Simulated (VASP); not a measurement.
Energy against volume of Ag$_{2}$O (cuprite). Computed with optB88-vdW, VASP's PBE PAW potentials (set 64) (plane waves; VASP 6.6.1). Run with 520 eV cut-off, 7×7×7 Γ-centred mesh, first-order Methfessel-Paxton smearing of 0.10 eV, potentials Ag O.

| V (Å³/atom) | E (eV/atom) |
|---|---|
| 17.659 | -1.00260 |
| 18.206 | -1.00735 |
| 18.752 | -1.00410 |
| 19.298 | -0.99423 |

Problem. Fit these four points and predict the energy of the run at 17.113 Å³/atom.

Solution. A cubic in V^(−2/3), the third-order Birch-Murnaghan form, passes through the four points with V0 = 18.24 Å³/atom and B0 = 77 GPa, and gives -0.9882 eV/atom there. The run gave -0.9882 eV/atom, -0.0 meV/atom from the fit; all five points give B0 = 77 GPa.

The compound is Ag2O in the cuprite structure. It was relaxed first.
